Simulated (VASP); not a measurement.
Data:

```yaml
crystal:
  lattice:
    - [-1.46409, 1.46409, 1.49397]
    - [1.46409, -1.46409, 1.49397]
    - [1.46409, 1.46409, -1.49397]
  atoms:
    - { symbol: V, position: [0.00000, 0.00000, 0.00000] }
```

All values below come from PBE GGA, VASP's PBE PAW potentials (set 64) (plane waves; VASP). Numerical set-up: 480 eV cut-off, 16×16×16 Γ-centred mesh, first-order Methfessel-Paxton smearing of 0.10 eV, potentials V_sv.

Give the stress tensor in GPa (positive for a compressed cell).

```
10.56   0.00   0.00
 0.00  10.56   0.00
 0.00   0.00   8.24
```
The pressure is its mean diagonal, 9.79 GPa.

The compound is V in the bcc structure. This cell was strained or had an atom moved on purpose. The run is not spin-polarised, so no magnetic state was tried.
